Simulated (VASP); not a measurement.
Sn (diamond) relaxed at rising pressure, in one space group throughout; other phases were not tried. The pressures are those reached. Level of theory: PBE GGA, VASP's PBE PAW potentials (set 64) (plane waves; VASP).

```json
[
 {"P (GPa)": "0.02", "V (Å³/atom)": "36.801", "k-mesh": "10×10×10"},
 {"P (GPa)": "4.99", "V (Å³/atom)": "33.052", "k-mesh": "10×10×10"},
 {"P (GPa)": "9.92", "V (Å³/atom)": "30.766", "k-mesh": "10×10×10"},
 {"P (GPa)": "20.03", "V (Å³/atom)": "27.764", "k-mesh": "8×8×8"},
 {"P (GPa)": "29.98", "V (Å³/atom)": "25.815", "k-mesh": "8×8×8"}
]
```

A change of mesh leaves a small step in the series.

Problem. Fit an equation of state and predict the volume at 44.96 GPa.

Solution. Least squares on the third-order Birch-Murnaghan form, P = (3B0/2)(y⁷ − y⁵)[1 + (3/4)(B′ − 4)(y² − 1)] with y = (V0/V)^(1/3), gives V0 = 36.803 Å³/atom, B0 = 36 GPa and B′ = 4.7, and so 23.795 Å³/atom. The run gave 23.781 Å³/atom, -0.1 % from the fit.

Pressures at which the relaxation failed are left out.

The compound is Sn in the diamond structure, grey tin, stable below 13 °C at ambient pressure. Under pressure tin takes denser phases, so the strongly compressed diamond cells here are hypothetical.
